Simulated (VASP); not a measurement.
Method: PBE GGA, VASP's PBE PAW potentials (set 64) (plane waves; VASP).

A VASP calculation is set up with these files.

KPOINTS:
```
k-points along high-symmetry lines
15
Line-mode
Reciprocal
  0.000000   0.000000   0.000000 ! GAMMA
  0.500000   0.000000   0.500000 ! X

  0.500000   0.000000   0.500000 ! X
  0.625000   0.250000   0.625000 ! U

  0.375000   0.375000   0.750000 ! K
  0.000000   0.000000   0.000000 ! GAMMA

  0.000000   0.000000   0.000000 ! GAMMA
  0.500000   0.500000   0.500000 ! L

  0.500000   0.500000   0.500000 ! L
  0.500000   0.250000   0.750000 ! W

  0.500000   0.250000   0.750000 ! W
  0.500000   0.000000   0.500000 ! X
```

### INCAR
```
SYSTEM = Ir
PREC = Accurate; ENCUT = 520; LREAL = .FALSE.
LASPH = .TRUE.; ICHARG = 11
EDIFF = 1E-7; NELM = 100; ALGO = Normal
LMAXMIX = 6
ISMEAR = 0; SIGMA = 0.05
GGA = PE
LWAVE = .FALSE.; LCHARG = .FALSE.; LORBIT = 11
```

### POSCAR
```
Ir
1
    0.0000000000     1.9359633933     1.9359633933
    1.9359633933     0.0000000000     1.9359633933
    1.9359633933     1.9359633933     0.0000000000
Ir
1
Direct
  0.0000000000   0.0000000000   0.0000000000
```

POTCAR, in this order: Ir (PBE.64 set). Program: vasp_std. Read from the step before: CHGCAR.

Output

**OSZICAR**
```
       N       E                     dE             d eps       ncg     rms          rms(c)
DAV:   1     0.484217310926E+02    0.48422E+02   -0.44620E+03  1464   0.101E+03
DAV:   2    -0.809512060379E+01   -0.56517E+02   -0.53682E+02  1464   0.214E+02
DAV:   3    -0.878346116982E+01   -0.68834E+00   -0.68542E+00  1920   0.320E+01
DAV:   4    -0.878875881244E+01   -0.52976E-02   -0.52952E-02  1896   0.220E+00
DAV:   5    -0.878880901104E+01   -0.50199E-04   -0.50199E-04  2064   0.146E-01
DAV:   6    -0.878880962069E+01   -0.60965E-06   -0.60994E-06  1944   0.935E-03
DAV:   7    -0.878880963350E+01   -0.12806E-07   -0.11740E-07  1936   0.861E-04
   1 F= -.87888096E+01 E0= -.87879666E+01  d E =-.168606E-02
```

### OUTCAR
```
 val. band max:       10.4347246305   @ k =   0.3929   0.0000   0.3929

 cond. band min:      10.4570579975   @ k =   0.5000   0.0357   0.5357



 k-point     1 :       0.0000    0.0000    0.0000
  band No.  band energies     occupation
      1      -0.8773      2.00000
      2       6.2298      2.00000
      3       6.2299      2.00000
      4       6.2299      2.00000
      5       8.8114      2.00000
      6       8.8114      2.00000
      7      24.3428      0.00000
      8      29.7787      0.00000

 k-point     2 :       0.0357    0.0000    0.0357
  band No.  band energies     occupation
      1      -0.8031      2.00000
      2       6.1732      2.00000
      3       6.2710      2.00000
      4       6.2710      2.00000
      5       8.7468      2.00000
      6       8.8330      2.00000
      7      24.4709      0.00000
      8      29.5106      0.00000

 k-point     3 :       0.0714    0.0000    0.0714
  band No.  band energies     occupation
      1      -0.5831      2.00000
      2       6.0098      2.00000
      3       6.3944      2.00000
      4       6.3944      2.00000
      5       8.5598      2.00000
      6       8.8973      2.00000
      7      24.8470      0.00000
      8      28.9517      0.00000

 k-point     4 :       0.1071    0.0000    0.1071
  band No.  band energies     occupation
      1      -0.2253      2.00000
      2       5.7568      2.00000
      3       6.5985      2.00000
      4       6.5985      2.00000
      5       8.2704      2.00000
      6       9.0020      2.00000
      7      25.4489      0.00000
      8      28.4110      0.00000

 k-point     5 :       0.1429    0.0000    0.1429
  band No.  band energies     occupation
      1       0.2549      2.00000
      2       5.4382      2.00000
      3       6.8814      2.00000
      4       6.8814      2.00000
      5       7.9128      2.00000
      6       9.1435      2.00000
      7      26.2436      0.00000
      8      28.0146      0.00000
...
```

The density is held fixed in this step, so its total energy and stress have no physical meaning. Unless said otherwise, spin-orbit coupling is left out, though it shifts the bands of the heavy elements here.

The crystal is Ir in the fcc structure, a metal. The "val. band max" and "cond. band min" lines only give the levels on either side of the Fermi level that this run finds by filling the k-points on this path, so their difference is no band gap. The metal's true Fermi level has to come from the self-consistent run on a uniform mesh. It was relaxed first.
